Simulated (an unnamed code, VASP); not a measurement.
# Cross-check of SnSe2 between VASP and the unnamed code, part 2 of 3

Aim: how closely do two programs agree when they are given the same cell, functional and k mesh? The cell is taken from a series of runs on this material, whose earlier steps may have relaxed, scaled, displaced or heated it; both programs get it as it stands.

VASP 6.6.1 and the unnamed code.

So far: Set-up; the unnamed code: zone-centre phonons, PBE, pair 1.

## Step 3: VASP: zone-centre phonons, PBE, pair 1

Level of this step: PBE; plane waves and PAW (Sn_d, Se) (VASP).

The same cell, functional, mesh and smearing now go to VASP, with its own data sets.

Lines of VASP's logs that name or quote its potential files are left out.

The input, INCAR:

```
SYSTEM = SnSe2
PREC = Accurate
ENCUT = 500
EDIFF = 1E-08
NELM = 120
ISMEAR = 0
SIGMA = 0.1
LREAL = .FALSE.
ALGO = Normal
GGA = PE
NBANDS = 19
LORBIT = 11
LWAVE = .FALSE.
LCHARG = .FALSE.
ISIF = 2
IBRION = 8
LASPH = .TRUE.
GGA_COMPAT = .FALSE.
NELMDL = -8
KPAR = 2
```

The input, POSCAR:

```
SnSe2
1.0
    3.8700787889      0.0000000000      0.0000000000
   -1.9350393945      3.3515865458      0.0000000000
    0.0000000000      0.0000000000     30.4600000000
Sn Se
1 2
Direct
    0.3333333333      0.6666666667      0.3282994091
    0.6666666666      0.3333333334      0.3847164371
    0.6666666666      0.3333333334      0.2718823812
```

The input, KPOINTS:

```
Automatic mesh
0
Gamma
12 12 1
0 0 0
```

Potentials, in the order of the species: Sn_d and Se (PBE family, release 64).

On the command line:

```console
> mpirun -np 2 vasp_std
```

Numbers of over 12 decimals in the logs are rounded to 6 here.

What it wrote:

```text
[banner, memory and clock lines left out]
running    2 mpi-ranks, on    1 nodes
 distrk:  each k-point on    1 cores,    2 groups
 distr:  one band on    1 cores,    1 groups

 POSCAR found type information on POSCAR SnSe
 POSCAR found :  2 types and       3 ions
 LDA part: xc-table for (Slater+PW92), standard interpolation
 POSCAR, INCAR and KPOINTS ok, starting setup
 FFT: planning ... GRIDC
 FFT: planning ... GRID_SOFT
 FFT: planning ... GRID
 WAVECAR not read
 entering main loop
       N       E                     dE             d eps       ncg     rms          rms(c)
DAV:   1     0.175011466911E+03    0.17501E+03   -0.10179E+04   874   0.982E+02
DAV:   2     0.948539894694E+01   -0.16553E+03   -0.16164E+03  1018   0.213E+02
DAV:   3    -0.107772236304E+02   -0.20263E+02   -0.20183E+02   879   0.850E+01
DAV:   4    -0.114185089729E+02   -0.64129E+00   -0.64011E+00   983   0.186E+01
DAV:   5    -0.114306523535E+02   -0.12143E-01   -0.12143E-01  1019   0.271E+00
DAV:   6    -0.114309204466E+02   -0.26809E-03   -0.26809E-03   999   0.330E-01
DAV:   7    -0.114309244400E+02   -0.39934E-05   -0.39930E-05  1058   0.406E-02
DAV:   8    -0.114309245386E+02   -0.98556E-07   -0.98129E-07  1030   0.542E-03    0.435E+00
DAV:   9    -0.110704787328E+02    0.36045E+00   -0.88291E-01   996   0.842E+00    0.279E+00
DAV:  10    -0.110529249715E+02    0.17554E-01   -0.23036E-01   826   0.270E+00    0.666E-01
DAV:  11    -0.110506896924E+02    0.22353E-02   -0.22365E-02   870   0.133E+00    0.299E-01
DAV:  12    -0.110511929597E+02   -0.50327E-03   -0.25302E-03   774   0.346E-01    0.836E-02
DAV:  13    -0.110512156291E+02   -0.22669E-04   -0.14638E-04  1025   0.928E-02    0.386E-02
DAV:  14    -0.110512861461E+02   -0.70517E-04   -0.71585E-05   782   0.491E-02    0.104E-02
[...]
DAV:  20    -0.110513241073E+02   -0.42891E-05   -0.12369E-07   702   0.901E-04    0.467E-04
DAV:  21    -0.110513245274E+02   -0.42011E-06   -0.75513E-09   812   0.428E-04    0.158E-04
DAV:  22    -0.110513247128E+02   -0.18542E-06    0.37730E-10   726   0.212E-04    0.630E-05
DAV:  23    -0.110513249038E+02   -0.19099E-06    0.42806E-10   651   0.147E-04    0.671E-05
DAV:  24    -0.110513250302E+02   -0.12641E-06    0.95956E-10   694   0.917E-05    0.637E-05
DAV:  25    -0.110513250845E+02   -0.54310E-07    0.14250E-09   702   0.832E-05    0.265E-05
DAV:  26    -0.110513250961E+02   -0.11598E-07    0.18422E-09   625   0.512E-05    0.164E-05
DAV:  27    -0.110513250986E+02   -0.24925E-08    0.18937E-09   468   0.228E-05
   1 F= -.11051325E+02 E0= -.11050033E+02  d E =-.258347E-02
 Linear response reoptimize wavefunctions to high precision
DAV:   1    -0.110513251013E+02   -0.26876E-08    0.18712E-09   662   0.161E-05
DAV:   2    -0.110513251014E+02   -0.81855E-10    0.18957E-09   481   0.728E-06
DAV:   3    -0.110513251014E+02   -0.72760E-11    0.18966E-09   472   0.448E-06
 Linear response DOF=           4
 Linear response progress:
  Degree of freedom:   1/  4
       N       E                     dE             d eps       ncg     rms          rms(c)
RMM:   1    -0.208583289608E+00   -0.20858E+00    0.69235E-01  3310   0.132E+01
RMM:   2    -0.213700609405E+00   -0.51173E-02   -0.14646E-02  4970   0.911E-01    0.715E-02
RMM:   3    -0.213555703645E+00    0.14491E-03   -0.13921E-03  5293   0.248E-01    0.369E-02
RMM:   4    -0.213275538794E+00    0.28016E-03   -0.12971E-04  5493   0.845E-02    0.195E-02
RMM:   5    -0.213111555291E+00    0.16398E-03   -0.23815E-05  5321   0.349E-02    0.486E-03
RMM:   6    -0.213100384130E+00    0.11171E-04   -0.31201E-06  5886   0.139E-02    0.230E-03
RMM:   7    -0.213109867998E+00   -0.94839E-05   -0.45384E-07  5828   0.569E-03    0.380E-04
RMM:   8    -0.213109362998E+00    0.50500E-06    0.19835E-07  6087   0.230E-03    0.215E-04
RMM:   9    -0.213110968385E+00   -0.16054E-05    0.34381E-07  5868   0.102E-03    0.288E-05
RMM:  10    -0.213111283259E+00   -0.31487E-06    0.14491E-07  6255   0.455E-04    0.176E-05
RMM:  11    -0.213111383922E+00   -0.10066E-06    0.14122E-07  6149   0.208E-04    0.120E-05
RMM:  12    -0.213111421649E+00   -0.37727E-07    0.62830E-08  6254   0.101E-04    0.536E-06
RMM:  13    -0.213111445981E+00   -0.24331E-07    0.34260E-08  6052   0.524E-05    0.167E-06
RMM:  14    -0.213111440845E+00    0.51360E-08    0.25347E-08  6037   0.266E-05    0.928E-07
 first order change of Fermi-energy  -0.13656E-04
 force on displaced ion       1 direction 1 :  -3.748  -0.000   0.000
 Linear response progress:
  Degree of freedom:   2/  4
       N       E                     dE             d eps       ncg     rms          rms(c)
RMM:   1    -0.236580924613E+00   -0.23658E+00    0.76443E-01   861   0.133E+01
RMM:   2    -0.240296266568E+00   -0.37153E-02   -0.16634E-02  1266   0.937E-01    0.109E-01
RMM:   3    -0.239356162926E+00    0.94010E-03   -0.20290E-03  1390   0.294E-01    0.806E-02
RMM:   4    -0.238811621498E+00    0.54454E-03   -0.20535E-04  1390   0.111E-01    0.423E-02
RMM:   5    -0.238247743369E+00    0.56388E-03   -0.14217E-04  1363   0.781E-02    0.137E-02
RMM:   6    -0.238167540559E+00    0.80203E-04   -0.10797E-05  1476   0.313E-02    0.723E-03
RMM:   7    -0.238229899697E+00   -0.62359E-04   -0.82737E-06  1388   0.125E-02    0.191E-03
RMM:   8    -0.238226361478E+00    0.35382E-05   -0.43642E-06  1442   0.500E-03    0.106E-03
RMM:   9    -0.238234937300E+00   -0.85758E-05   -0.75481E-07  1441   0.233E-03    0.265E-04
RMM:  10    -0.238236255708E+00   -0.13184E-05    0.11973E-06  1459   0.109E-03    0.168E-04
RMM:  11    -0.238238144836E+00   -0.18891E-05   -0.48271E-07  1416   0.783E-04    0.144E-04
RMM:  12    -0.238237485182E+00    0.65965E-06    0.46406E-07  1453   0.389E-04    0.113E-04
RMM:  13    -0.238236453826E+00    0.10314E-05    0.40745E-08  1455   0.343E-04    0.231E-05
RMM:  14    -0.238236608973E+00   -0.15515E-06   -0.61757E-08  1537   0.919E-05    0.133E-05
RMM:  15    -0.238236622606E+00   -0.13633E-07    0.12398E-08  1435   0.517E-05    0.399E-06
RMM:  16    -0.238236610281E+00    0.12325E-07    0.29545E-08  1551   0.216E-05    0.424E-06
RMM:  17    -0.238236686572E+00   -0.76291E-07    0.10775E-08  1377   0.288E-05    0.313E-06
RMM:  18    -0.238236666900E+00    0.19673E-07    0.15084E-08  1449   0.821E-06    0.167E-06
RMM:  19    -0.238236653155E+00    0.13745E-07   -0.84072E-09  1304   0.907E-06    0.691E-07
RMM:  20    -0.238236646842E+00    0.63126E-08   -0.16025E-08  1262   0.378E-06    0.642E-07
 first order change of Fermi-energy  -0.14602E-04
 force on displaced ion       1 direction 3 :   0.000  -0.000 -12.276
 Linear response progress:
  Degree of freedom:   3/  4
       N       E                     dE             d eps       ncg     rms          rms(c)
RMM:   1    -0.786445124297E-01   -0.78645E-01    0.61386E-02  6470   0.133E+00
RMM:   2    -0.786043752910E-01    0.40137E-04   -0.22926E-03  4762   0.258E-01    0.975E-02
RMM:   3    -0.788267114150E-01   -0.22234E-03   -0.18801E-04  5314   0.775E-02    0.504E-02
RMM:   4    -0.791850450860E-01   -0.35833E-03   -0.77443E-05  5355   0.493E-02    0.769E-03
RMM:   5    -0.792069449126E-01   -0.21900E-04   -0.65760E-06  5688   0.167E-02    0.298E-03
RMM:   6    -0.792069518687E-01   -0.69561E-08   -0.57815E-07  5821   0.378E-03    0.146E-03
RMM:   7    -0.792138611950E-01   -0.69093E-05   -0.30546E-07  5582   0.149E-03    0.339E-04
RMM:   8    -0.792162854435E-01   -0.24242E-05   -0.11890E-07  5948   0.514E-04    0.981E-05
RMM:   9    -0.792160433728E-01    0.24207E-06    0.23285E-07  5940   0.191E-04    0.211E-05
RMM:  10    -0.792161110951E-01   -0.67722E-07   -0.13079E-07  6458   0.594E-05    0.112E-05
RMM:  11    -0.792161994150E-01   -0.88320E-07   -0.17429E-10  5807   0.210E-05    0.451E-06
RMM:  12    -0.792162223653E-01   -0.22950E-07    0.24926E-08  5817   0.965E-06    0.174E-06
RMM:  13    -0.792162194023E-01    0.29630E-08   -0.40319E-09  5201   0.295E-06    0.781E-07
 first order change of Fermi-energy  -0.25227E-04
 force on displaced ion       2 direction 1 :   0.316  -0.000  -0.001
 Linear response progress:
  Degree of freedom:   4/  4
       N       E                     dE             d eps       ncg     rms          rms(c)
RMM:   1    -0.115252469982E+00   -0.11525E+00    0.57423E-02  1571   0.140E+00
RMM:   2    -0.112838801291E+00    0.24137E-02   -0.32140E-03  1311   0.271E-01    0.918E-02
RMM:   3    -0.112633719275E+00    0.20508E-03   -0.31513E-04  1403   0.926E-02    0.466E-02
RMM:   4    -0.112570709410E+00    0.63010E-04   -0.78182E-05  1402   0.421E-02    0.279E-02
RMM:   5    -0.112562799108E+00    0.79103E-05   -0.28589E-05  1411   0.289E-02    0.843E-03
RMM:   6    -0.112570158177E+00   -0.73591E-05   -0.23067E-06  1438   0.947E-03    0.396E-03
RMM:   7    -0.112575888485E+00   -0.57303E-05   -0.71139E-07  1370   0.442E-03    0.582E-04
RMM:   8    -0.112576395965E+00   -0.50748E-06   -0.62450E-08  1388   0.161E-03    0.367E-04
RMM:   9    -0.112579801705E+00   -0.34057E-05   -0.10379E-07  1349   0.139E-03    0.224E-04
RMM:  10    -0.112580894358E+00   -0.10927E-05    0.31627E-07  1500   0.543E-04    0.138E-04
RMM:  11    -0.112582673497E+00   -0.17791E-05   -0.79532E-08  1428   0.498E-04    0.826E-05
RMM:  12    -0.112582993853E+00   -0.32036E-06    0.30864E-08  1432   0.231E-04    0.376E-05
RMM:  13    -0.112583174093E+00   -0.18024E-06   -0.22050E-07  1471   0.204E-04    0.235E-05
RMM:  14    -0.112583167749E+00    0.63446E-08    0.12210E-07  1421   0.117E-04    0.109E-05
RMM:  15    -0.112583200961E+00   -0.33212E-07   -0.94180E-08  1449   0.758E-05    0.757E-06
RMM:  16    -0.112583221270E+00   -0.20309E-07   -0.30945E-08  1487   0.274E-05    0.371E-06
RMM:  17    -0.112583238461E+00   -0.17191E-07   -0.21687E-08  1453   0.299E-05    0.237E-06
RMM:  18    -0.112583242484E+00   -0.40236E-08    0.43194E-08  1418   0.143E-05    0.128E-06
 first order change of Fermi-energy   0.26976E+00
 force on displaced ion       2 direction 3 :  -0.000  -0.000  -8.876
 Linear response finished
```

Hardware: 2 MPI ranks of AMD EPYC 7R43 (Zen 3), shared host.

From OUTCAR (step 3):

```text
ion  position               nearest neighbor table
   1  0.333  0.667  0.328-   3 2.82   3 2.82   3 2.82   2 2.82   2 2.82   2 2.82
   2  0.667  0.333  0.385-   1 2.82   1 2.82   1 2.82
   3  0.667  0.333  0.272-   1 2.82   1 2.82   1 2.82

  LATTYP: Found a hexagonal cell.
 ALAT       =     3.8700787889
 C/A-ratio  =     7.8706407961

 Subroutine GETGRP returns: Found 12 space group operations
 (whereof  6 operations were pure point group operations)

The static configuration has the point symmetry C_3v.
 The point group associated with its full space group is D_3h.

 Found     19 irreducible k-points:

   k-points           NKPTS =     19   k-points in BZ     NKDIM =     19   number of bands    NBANDS=     19

   dimension x,y,z NGX =    28 NGY =   28 NGZ =  224
   dimension x,y,z NGXF=    56 NGYF=   56 NGZF=  448

   ENCUT  =  500.0 eV  36.75 Ry    6.06 a.u.   7.06  7.06 55.54*2*pi/ulx,y,z

   NELECT =      26.0000    total number of electrons

 k-points in reciprocal lattice and weights: Automatic mesh
   0.00000000  0.00000000  0.00000000       0.007
   0.08333333  0.00000000  0.00000000       0.042
   0.16666667 -0.00000000  0.00000000       0.042
   0.25000000  0.00000000  0.00000000       0.042
   0.33333333 -0.00000000  0.00000000       0.042
   0.41666667 -0.00000000  0.00000000       0.042
   0.50000000  0.00000000  0.00000000       0.021
   0.08333333  0.08333333  0.00000000       0.042
   0.16666667  0.08333333  0.00000000       0.083
[...]
0.33333333  0.25000000  0.00000000       0.083
   0.33333333  0.33333333  0.00000000       0.014

 average (electrostatic) potential at core
       1-111.0761       2 -61.5151       3 -61.5152

  Total       -1.3221496     -1.3221496      0.0329523      0.0000000      0.0000000     -0.0000000
  in kB       -5.3615582     -5.3615582      0.1336275      0.0000000      0.0000000     -0.0000000
  external PRESSURE =      -3.5298296 kB  Pullay stress =       0.0000000 kB

  energy-cutoff  :      500.00
  volume of cell :      395.09
      direct lattice vectors                 reciprocal lattice vectors
     3.870078789  0.000000000  0.000000000     0.258392672  0.149183079  0.000000000
    -1.935039394  3.351586546  0.000000000     0.000000000  0.298366158  0.000000000
     0.000000000  0.000000000 30.460000000     0.000000000  0.000000000  0.032829941

 POSITION                                       TOTAL-FORCE (eV/Angst)
 -----------------------------------------------------------------------------------
     -0.00000      2.23439     10.00000         0.000000     -0.000000      0.000000
      1.93504      1.11720     11.71846        -0.000000      0.000000      0.013140
      1.93504      1.11720      8.28154        -0.000000      0.000000     -0.013140
 -----------------------------------------------------------------------------------
    total drift:                                0.000000     -0.000000      0.000067

 Eigenvectors and eigenvalues of the dynamical matrix
 ----------------------------------------------------

   1 f  =    6.655365 THz    41.816891 2PiTHz  221.999077 cm-1    27.524365 meV
             X         Y         Z           dx          dy          dz
     -0.000000  2.234391 10.000000    -0.000000   -0.000000   -0.755381
      1.935039  1.117196 11.718463     0.000000    0.000000    0.463357
      1.935039  1.117196  8.281537     0.000000   -0.000000    0.463357

   2 f  =    5.994049 THz    37.661721 2PiTHz  199.939954 cm-1    24.789384 meV
             X         Y         Z           dx          dy          dz
     -0.000000  2.234391 10.000000    -0.000000   -0.000000    0.000000
      1.935039  1.117196 11.718463     0.000000   -0.000000    0.707107
      1.935039  1.117196  8.281537     0.000000   -0.000000   -0.707107

   3 f  =    3.683409 THz    23.143541 2PiTHz  122.865299 cm-1    15.233349 meV
             X         Y         Z           dx          dy          dz
     -0.000000  2.234391 10.000000     0.668238   -0.349564    0.000000
      1.935039  1.117196 11.718463    -0.411464    0.215242   -0.000000
      1.935039  1.117196  8.281537    -0.411464    0.215242   -0.000000

   4 f  =    3.683409 THz    23.143541 2PiTHz  122.865299 cm-1    15.233349 meV
             X         Y         Z           dx          dy          dz
     -0.000000  2.234391 10.000000    -0.349564   -0.668238   -0.000000
      1.935039  1.117196 11.718463     0.215242    0.411464   -0.000000
      1.935039  1.117196  8.281537     0.215242    0.411464   -0.000000

   5 f/i=    0.001817 THz     0.011420 2PiTHz    0.060625 cm-1     0.007516 meV
             X         Y         Z           dx          dy          dz
     -0.000000  2.234391 10.000000     0.000000   -0.000000    0.655286
      1.935039  1.117196 11.718463     0.000000   -0.000000    0.534135
      1.935039  1.117196  8.281537     0.000000   -0.000000    0.534135

   6 f/i=    0.007939 THz     0.049883 2PiTHz    0.264822 cm-1     0.032834 meV
             X         Y         Z           dx          dy          dz
     -0.000000  2.234391 10.000000     0.108856    0.647622    0.000000
      1.935039  1.117196 11.718463     0.088394    0.525885    0.000000
      1.935039  1.117196  8.281537     0.088394    0.525885    0.000000

   7 f/i=    0.007939 THz     0.049883 2PiTHz    0.264822 cm-1     0.032834 meV
             X         Y         Z           dx          dy          dz
     -0.000000  2.234391 10.000000     0.647622   -0.108856   -0.000000
      1.935039  1.117196 11.718463     0.525885   -0.088394   -0.000000
      1.935039  1.117196  8.281537     0.525885   -0.088394   -0.000000

   8 f/i=    2.794689 THz    17.559548 2PiTHz   93.220788 cm-1    11.557899 meV
             X         Y         Z           dx          dy          dz
     -0.000000  2.234391 10.000000     0.000000   -0.000000    0.000000
      1.935039  1.117196 11.718463    -0.327763   -0.626555    0.000000
      1.935039  1.117196  8.281537     0.327763    0.626555    0.000000

   9 f/i=    2.794689 THz    17.559548 2PiTHz   93.220788 cm-1    11.557899 meV
             X         Y         Z           dx          dy          dz
     -0.000000  2.234391 10.000000    -0.000000   -0.000000    0.000000
      1.935039  1.117196 11.718463     0.626555   -0.327763    0.000000
      1.935039  1.117196  8.281537    -0.626555    0.327763    0.000000

 ELASTIC MODULI CONTR FROM IONIC RELAXATION (kBar)
 Direction    XX          YY          ZZ          XY          YZ          ZX
 --------------------------------------------------------------------------------
 XX          -2.2706     -1.8321    -23.8853      0.0000     -0.0000      0.0000
 YY          -1.8321     -2.2706    -23.8853      0.0000     -0.0000      0.0000
 ZZ         -23.8853    -23.8853   -278.1090      0.0000     -0.0000      0.0000
 XY           0.0000      0.0000      0.0000     -0.2193      0.0000     -0.0000
 YZ           0.0000      0.0000     -0.0000      0.0000      0.0000     -0.0000
 ZX           0.0000      0.0000      0.0000     -0.0000      0.0000     -0.0000
 --------------------------------------------------------------------------------
```

The gap is under twice the smearing width, so the edge states are partly filled and the run can't tell a small gap from a semimetal.

## Step 4: Side by side

Known differences besides the potentials themselves: the unnamed code cuts the interaction across the vacuum, VASP repeats the sheet without a dipole correction; the data sets hold 46 valence electrons in the unnamed code (on its PAW soft_1 files) and 26 in VASP; the cutoff is 420 eV in the unnamed code and 500 eV in VASP. Total energies have different zeros and are not compared.

Both answers:

| quantity | unnamed code | VASP | difference |
| --- | --- | --- | --- |
| optical mode 1 to 2 (imaginary, printed as negative) (cm⁻¹) | -93.0 | -93.2 | +0.3 |
| optical mode 3 to 4 (cm⁻¹) | 122.9 | 122.9 | +0.04 % |
| optical mode 5 (cm⁻¹) | 199.6 | 199.9 | -0.16 % |
| optical mode 6 (cm⁻¹) | 221.7 | 222.0 | -0.15 % |

Modes are paired by rising frequency, not by their patterns, so a pair may set unlike modes beside each other; they are those without the splitting of longitudinal modes. Where the cell holds vacuum, a pressure given here is an average over it and none of the material.

(Continued in part 3 of 3.)

[Lines on the potential files, build, host, timing and source positions are cut from VASP's logs without a mark.]

[Logs are printed without paths, hosts, clocks, repeated set-up lines and the standing remarks that a program may print on its own settings, such as how far it seeks lower states.]

[Hosts, paths, dates, database ids (printed as entryN), source tags and the programs' standing remarks are cut or masked in the printed files.]

[VASP runs that did not converge can be left out without a line of their own.]
